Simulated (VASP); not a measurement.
# BaSi17N24 (a cell with a defect) in VASP: single point with PBEsol

Aim: the single point of BaSi17N24 (a cell with a defect) with PBEsol.

Everything below comes from runs of VASP 6.6.1. Logs are shortened: lines on timing, memory, paths and dates and some standing lists are left out, and cuts for length are marked.

## Step 1: The cell of the first run

The cell holds a defect, 42 atoms: a = 7.625 Å, b = 7.625 Å, c = 8.731 Å, α = 90.00°, β = 90.00°, γ = 120.00°.

## Step 2: Single point, PBEsol

File INCAR:

```
ALGO     = Normal         # electronic algorithm
EDIFF    = 1E-6           # SCF threshold, eV
ENCUT    = 520            # plane-wave cutoff, eV
GGA      = PS             # functional
GGA_COMPAT= F            
ISIF     = 2              # what is computed and relaxed
ISMEAR   = -1             # smearing method
ISYM     = 0            
LASPH    = T              # aspherical terms in the spheres
LCHARG   = F              # write CHGCAR
LREAL    = Auto         
LWAVE    = F              # write WAVECAR
NBANDS   = 126            # bands
NELECT   = 200.0        
NELM     = 120            # most SCF steps
PREC     = Accurate       # precision mode
SIGMA    = 0.05           # smearing width, eV
```

File KPOINTS:

```
Automatic mesh
0
Gamma
  1 1 1
  0.25 0.25 0.25
```

File POSCAR:

```
BaSi17N24
1.0
    7.6247150000      0.0000000000      0.0000000000
   -3.8123570000      6.6031970000      0.0000000000
    0.0000000000      0.0000000000      8.7312990000
Si Ba N
17 1 24
Direct
    0.1718970000      0.7573740000      0.0867090000
    0.1816130000      0.8199790000      0.4171680000
    0.1719490000      0.7576400000      0.7476690000
    0.2275000000      0.3945220000      0.0755140000
    0.2278360000      0.3948410000      0.7590030000
    0.5874800000      0.8047640000      0.0755760000
    0.6502130000      0.8968880000      0.4169860000
    0.5876460000      0.8050660000      0.7587240000
    0.8099720000      0.2115360000      0.2406010000
    0.8099120000      0.2115660000      0.5935160000
    0.8203870000      0.2196660000      0.9170160000
    0.7595130000      0.5870480000      0.2525370000
    0.7596940000      0.5872870000      0.5816140000
    0.7700580000      0.5804580000      0.9170480000
    0.4042690000      0.1780960000      0.2450690000
    0.4044550000      0.1785970000      0.5891620000
    0.3979890000      0.1606610000      0.9171000000
    0.2329660000      0.4634260000      0.4172950000
    0.3267780000      0.6532140000      0.0803820000
    0.4002380000      0.8243510000      0.4165990000
    0.3268620000      0.6536180000      0.7547170000
    0.6674210000      0.3270440000      0.2527560000
    0.6676670000      0.3273960000      0.5812170000
    0.6598100000      0.3189930000      0.9166770000
    0.3311390000      0.0166020000      0.0846350000
    0.2762250000      0.0757420000      0.4172150000
    0.3306300000      0.0168830000      0.7493840000
    0.9685020000      0.3029590000      0.0818100000
    0.8829450000      0.1798030000      0.4171300000
    0.9686560000      0.3023860000      0.7522860000
    0.7042510000      0.6603690000      0.0785340000
    0.6987160000      0.6805040000      0.4171080000
    0.7052630000      0.6615390000      0.7556890000
    0.6825030000      0.9585260000      0.2208320000
    0.6814560000      0.9585030000      0.6131480000
    0.6661270000      0.9574860000      0.9171620000
    0.0269020000      0.6964150000      0.2547170000
    0.0271010000      0.6960300000      0.5794450000
    0.0302720000      0.6905400000      0.9171570000
    0.3499410000      0.3548000000      0.2094910000
    0.3511290000      0.3560600000      0.6250330000
    0.2736060000      0.2972900000      0.9172790000
```

Potentials or basis: VASP PAW PBE potentials, release 64 (Si, Ba_sv, N).

On the command line:

```console
$ cat potpaw_PBE.64/Si/POTCAR potpaw_PBE.64/Ba_sv/POTCAR potpaw_PBE.64/N/POTCAR > POTCAR
$ mpirun -np 1 vasp_std > vasp.out
```

OUTCAR:

```text
EDIFF = 1E-6
   ENCUT = 520
   GGA = PS
   ISIF = 2
   ISMEAR = -1
   ISYM = 0
   LASPH = T
   LREAL = Auto
   NELECT = 200.0
   NELM = 120
   PREC = Accurate

 ion  position               nearest neighbor table
   1  0.172  0.757  0.087-  19 1.72  25 1.73  39 1.75  37 1.75   2 2.92   3 2.96   4 3.00   6 3.01
                            14 3.04  17 3.05  12 3.10  15 3.11  18 3.82
   2  0.182  0.820  0.417-  20 1.65  26 1.71  38 1.78  37 1.78  15 2.82  16 2.82   1 2.92   3 2.92
                            18 2.93  13 3.14  12 3.14
   3  0.172  0.758  0.748-  21 1.72  27 1.73  39 1.75  38 1.75   2 2.92   1 2.96   5 3.00   8 3.01
                            14 3.04  17 3.05  13 3.10  16 3.11  18 3.82
   4  0.227  0.395  0.076-  40 1.62  42 1.69  19 1.72  28 1.74   5 2.76   6 2.96  15 2.99   1 3.00
                            17 3.02  18 3.03  11 3.03   9 3.12
   5  0.228  0.395  0.759-  41 1.62  42 1.69  21 1.72  30 1.74   4 2.76   8 2.95  16 2.99   3 3.00
                            17 3.02  18 3.03  11 3.03  10 3.12
   6  0.587  0.805  0.076-  34 1.63  36 1.71  31 1.73  19 1.73   8 2.77   4 2.96   1 3.01  12 3.01
                            14 3.03   7 3.05   9 3.05  11 3.08
   7  0.650  0.897  0.417-  20 1.70  34 1.76  35 1.76  32 1.86  29 1.99   9 2.59  10 2.59   6 3.05
                             8 3.05  18 3.24
   8  0.588  0.805  0.759-  35 1.63  36 1.71  33 1.73  21 1.73   6 2.77   5 2.95   3 3.01  13 3.01
                            14 3.03   7 3.05  10 3.05  11 3.07
   9  0.810  0.212  0.241-  34 1.68  29 1.70  22 1.71  28 1.74   7 2.59  11 2.83  15 2.97   6 3.05
                            12 3.08  10 3.08   4 3.12  18 3.21
  10  0.810  0.212  0.594-  35 1.68  29 1.70  23 1.71  30 1.74   7 2.59  11 2.83  16 2.97   8 3.05
                            13 3.08   9 3.08   5 3.12  18 3.20
  11  0.820  0.220  0.917-  24 1.73  36 1.74  30 1.74  28 1.74  10 2.83   9 2.83  14 2.96  17 3.02
                             5 3.03   4 3.03   8 3.07   6 3.08
  12  0.760  0.587  0.253-  22 1.74  31 1.74  32 1.77  37 1.78  13 2.87  14 2.93  15 2.94   6 3.01
                             9 3.08   1 3.10   2 3.14  18 3.91
  13  0.760  0.587  0.582-  23 1.74  33 1.74  32 1.76  38 1.78  12 2.87  14 2.93  16 2.93   8 3.01
                            10 3.08   3 3.10   2 3.14  18 3.91
  14  0.770  0.580  0.917-  33 1.71  31 1.71  39 1.73  24 1.73  13 2.93  12 2.93  11 2.96   6 3.03
                             8 3.03  17 3.04   3 3.04   1 3.04
  15  0.404  0.178  0.245-  40 1.63  22 1.74  26 1.75  25 1.76   2 2.82  17 2.87  12 2.94   9 2.97
                             4 2.99  16 3.00   1 3.11  18 3.40
  16  0.404  0.179  0.589-  41 1.63  23 1.74  26 1.75  27 1.76   2 2.82  17 2.87  13 2.93  10 2.97
                             5 2.99  15 3.00   3 3.11  18 3.39
  17  0.398  0.161  0.917-  42 1.72  24 1.74  25 1.75  27 1.75  16 2.87  15 2.87   5 3.02   4 3.02
                            11 3.02  14 3.04   3 3.05   1 3.05
  18  0.233  0.463  0.417-  41 2.35  40 2.35  20 2.39  29 2.46   2 2.93   5 3.03   4 3.03  32 3.08
                            26 3.13  19 3.20  21 3.20  10 3.20   9 3.21  38 3.22  37 3.23   7 3.24
  19  0.327  0.653  0.080-   1 1.72   4 1.72   6 1.73  18 3.20
[... 199 lines left out ...]
   IALGO  =     38    algorithm
   IMIX   =      4    mixing-type and parameters
     AMIX     =   0.40;   BMIX     =  1.00
     AMIX_MAG =   1.60;   BMIX_MAG =  1.00
  volume/ion in A,a.u.               =      10.47        70.63
  Fermi-wavevector in a.u.,A,eV,Ry     =   1.259117  2.379385 21.570328  1.585374
  Thomas-Fermi vector in A             =   2.392692
   LORBIT       =      0    0 simple, 1 ext, 2 COOP (PROOUT), +10 PAW based schemes
   GGA     = PS    functional components
   LHFCALC =     F    Hartree Fock is set to
   AEXX    =    0.0000 exact exchange contribution
   IVDW    =     0    specifies the selected vdW correction
   LEPSILON=     F    determine dielectric tensor
   LRPA    =     F    only Hartree local field effects (RPA)
 non-spin polarized calculation
  energy-cutoff  :      520.00
  volume of cell :      439.60
 maximum number of plane-waves:     11845
 NGX is ok and might be reduce to    60
   NGX = 29   NGY = 29   NGZ = 33

 number of electron     199.9999989 magnetization

 Free energy of the ion-electron system (eV)
  ---------------------------------------------------
  ext. energy  EPLUGINS =         0.00000000
  ---------------------------------------------------
  free energy    TOTEN  =      -333.47135698 eV

  energy without entropy =     -333.47135698  energy(sigma->0) =     -333.47135698

 E-fermi :   8.4610     XC(G=0): -11.1825

 val. band max:        7.1879014502   @ k =   0.5000   0.2500   0.2500
 cond. band min:      10.9691846325   @ k =  -0.2500   0.5000   0.2500
 fundamental gap:      3.7812831823
 Fermi energy:         8.4610419266

 k-point     1 :       0.2500    0.2500    0.2500
  band No.  band energies     occupation
      1     -18.2975      2.00000
      2     -11.2880      2.00000
      3     -10.9111      2.00000
      4     -10.7051      2.00000
      5     -10.5259      2.00000
      6     -10.1921      2.00000
[... 679 lines left out ...]
    111      12.2872      0.00000
    112      12.4074      0.00000
 [bands above 112 left out]

------------------------ aborting loop because EDIFF is reached ----------------------------------------

  FORCE on cell =-STRESS in cart. coord.  units (eV):
  Direction    XX          YY          ZZ          XY          YZ          ZX
  --------------------------------------------------------------------------------------
  -------------------------------------------------------------------------------------
  Total       45.8451544     57.1718326     66.4341856     -6.0838426     -0.0060567      0.0201875
  in kB      167.0887815    208.3703712    242.1282526    -22.1733759     -0.0220746      0.0735762
  external PRESSURE =     205.8624684 kB  Pullay stress =       0.0000000 kB

 VOLUME and BASIS-vectors are now :
 -----------------------------------------------------------------------------
  energy-cutoff  :      520.00
  volume of cell :      439.60
      direct lattice vectors                 reciprocal lattice vectors
     7.624715000  0.000000000  0.000000000     0.131152443  0.075720887  0.000000000
    -3.812357000  6.603197000  0.000000000     0.000000000  0.151441794  0.000000000
     0.000000000  0.000000000  8.731299000     0.000000000  0.000000000  0.114530495

 POSITION                                       TOTAL-FORCE (eV/Angst)
 -----------------------------------------------------------------------------------
     -1.57671      5.00109      0.75708         0.029753      0.135309      0.009206
     -1.74131      5.41448      3.64242         0.089166      0.059093     -0.016206
     -1.57733      5.00285      6.52812         0.017299      0.128439     -0.019707
      0.23056      2.60511      0.65934         0.105025     -0.007867     -0.031103
      0.23191      2.60721      6.62708         0.107543     -0.011367      0.029513
      1.41132      5.31402      0.65988        -0.042205     -0.044558     -0.036542
[... 34 lines left out ...]
      1.31983      2.35113      5.45735         0.117220     -0.061073      0.311281
      0.95279      1.96306      8.00904        -0.011451      0.038056     -0.021669
 -----------------------------------------------------------------------------------
    total drift:                               -0.000485     -0.001324     -0.004779

  FREE ENERGIE OF THE ION-ELECTRON SYSTEM (eV)
  ---------------------------------------------------
  free  energy   TOTEN  =      -333.4713569753 eV

  energy  without entropy=     -333.4713569753  energy(sigma->0) =     -333.47135698
```

Wall time 28 min (1 thread of AMD EPYC 7R43 (Zen 3), shared host); peak memory 0.6 GiB.

Results:

* Free energy: -333.4714 eV
* Largest force: 0.447 eV/Å

Forces in eV/Å, atoms in the order of the input:
```
Si   0.030  0.135  0.009
Si   0.089  0.059 -0.016
Si   0.017  0.128 -0.020
Si   0.105 -0.008 -0.031
Si   0.108 -0.011  0.030
Si  -0.042 -0.045 -0.037
Si   0.049 -0.038  0.000
Si  -0.045 -0.047  0.019
Si   0.007 -0.041 -0.066
Si  -0.002 -0.039  0.084
Si  -0.037 -0.120  0.007
Si  -0.072 -0.008  0.034
Si  -0.079 -0.006 -0.014
Si  -0.086 -0.010  0.004
Si   0.046 -0.076  0.051
Si   0.038 -0.067 -0.054
Si   0.004 -0.011 -0.004
Ba   0.109 -0.088 -0.006
N    0.011  0.102 -0.016
N   -0.342  0.289 -0.004
N    0.028  0.071 -0.014
N    0.021 -0.014  0.002
N    0.022 -0.032  0.005
N    0.009 -0.004  0.014
N   -0.041 -0.121  0.015
N   -0.070  0.067  0.018
N   -0.027 -0.125  0.003
N   -0.116 -0.038 -0.038
N   -0.239 -0.083 -0.017
N   -0.123 -0.024  0.030
N   -0.015  0.015 -0.021
N    0.087 -0.044 -0.006
N   -0.011 -0.015 -0.005
N    0.035  0.080  0.170
N    0.042  0.085 -0.150
N    0.062  0.116  0.006
N    0.077  0.024 -0.020
N    0.068  0.035  0.040
N    0.068 -0.023  0.004
N    0.110 -0.044 -0.296
N    0.117 -0.061  0.311
N   -0.011  0.038 -0.022
```

Levels at points of the mesh, in eV from the Fermi level:
```
           k point  band 96  band 97  band 98  band 99  band 100  band 101  band 102  band 103  band 104  band 105
(0.25, 0.25, 0.25)    -2.28    -2.21    -1.98    -1.56     -1.35      2.57      2.64      2.84      2.97      3.06
```

Caveat: the k points lie up to 0.95 Å⁻¹ apart; the cell carries a net charge on a neutralising background, which shifts energy and pressure; the cell is charged against a uniform background, so pressure and absolute levels hang on convention; the PAW data sets were made with another functional, which shifts forces and pressure a little; spin-orbit coupling is left out, which moves the levels of the heavy elements.
